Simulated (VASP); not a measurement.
OSZICAR of a VASP run on Hg27Te27:

### OSZICAR
```
       N       E                     dE             d eps       ncg     rms          rms(c)
DAV:   1     0.378031273621E+04    0.37803E+04   -0.20810E+05   592   0.125E+03
DAV:   2     0.212294108668E+03   -0.35680E+04   -0.34177E+04   660   0.336E+02
DAV:   3    -0.905688030385E+02   -0.30286E+03   -0.29477E+03   664   0.887E+01
DAV:   4    -0.100053556939E+03   -0.94848E+01   -0.93979E+01   640   0.128E+01
DAV:   5    -0.100284851687E+03   -0.23129E+00   -0.23119E+00   680   0.217E+00    0.327E+01
RMM:   6    -0.937109832095E+02    0.65739E+01   -0.18357E+01   584   0.722E+00    0.246E+01
RMM:   7    -0.934819297175E+02    0.22905E+00   -0.57425E+00   584   0.259E+00    0.873E+00
RMM:   8    -0.934426615140E+02    0.39268E-01   -0.40789E-01   584   0.116E+00    0.191E+00
RMM:   9    -0.934440625486E+02   -0.14010E-02   -0.58751E-02   584   0.398E-01    0.890E-01
RMM:  10    -0.934430235488E+02    0.10390E-02   -0.98109E-03   585   0.150E-01    0.282E-01
RMM:  11    -0.934432818025E+02   -0.25825E-03   -0.39222E-03   584   0.836E-02    0.149E-01
RMM:  12    -0.934431773894E+02    0.10441E-03   -0.97117E-04   592   0.443E-02    0.640E-02
RMM:  13    -0.934431973011E+02   -0.19912E-04   -0.19584E-04   503   0.207E-02    0.689E-02
RMM:  14    -0.934432032659E+02   -0.59648E-05   -0.34432E-05   415   0.886E-03
   1 F= -.93443203E+02 E0= -.93443203E+02  d E =-.934432E+02
       N       E                     dE             d eps       ncg     rms          rms(c)
DAV:   1    -0.934527454222E+02   -0.95481E-02   -0.40223E-01   624   0.974E-01    0.420E-01
RMM:   2    -0.934539480250E+02   -0.12026E-02   -0.13352E-02   584   0.144E-01    0.814E-02
RMM:   3    -0.934540967306E+02   -0.14871E-03   -0.13721E-03   590   0.514E-02    0.444E-02
RMM:   4    -0.934541195570E+02   -0.22826E-04   -0.19265E-04   484   0.208E-02    0.231E-02
RMM:   5    -0.934541300007E+02   -0.10444E-04   -0.43816E-05   410   0.986E-03    0.635E-03
RMM:   6    -0.934541314388E+02   -0.14381E-05   -0.12096E-05   297   0.461E-03
   2 F= -.93454131E+02 E0= -.93454131E+02  d E =-.109282E-01
       N       E                     dE             d eps       ncg     rms          rms(c)
DAV:   1    -0.934589166752E+02   -0.47867E-02   -0.36167E+00   608   0.292E+00    0.110E+00
RMM:   2    -0.934688779159E+02   -0.99612E-02   -0.11355E-01   584   0.430E-01    0.269E-01
RMM:   3    -0.934700399718E+02   -0.11621E-02   -0.11082E-02   586   0.152E-01    0.188E-01
RMM:   4    -0.934701958025E+02   -0.15583E-03   -0.16624E-03   588   0.619E-02    0.868E-02
RMM:   5    -0.934702544034E+02   -0.58601E-04   -0.35155E-04   523   0.290E-02    0.150E-02
RMM:   6    -0.934702623759E+02   -0.79725E-05   -0.98209E-05   456   0.141E-02
   3 F= -.93470262E+02 E0= -.93470262E+02  d E =-.270591E-01
```

### Question
Which electronic solver shows in the log?

### Answer
It is blocked Davidson (ALGO = Normal, or the opening steps of other solvers) and then RMM-DIIS (ALGO = Fast or VeryFast). The INCAR had ALGO = Fast.

### Question
Can the final energy be trusted as converged?

### Answer
Self-consistency was reached. It stopped with EDIFF = 1E-5, NELM = 100, NSW = 20 and EDIFFG = -0.03 after 3 ionic steps (PBE GGA, plane waves, VASP's PBE PAW potentials (set 64)). The supercell is sampled at Γ alone, which is coarse: total energies, pressure and levels can be off, energies of defects by several tenths of an eV.

The cell is a supercell, built from a database entry that may be metastable or hypothetical.
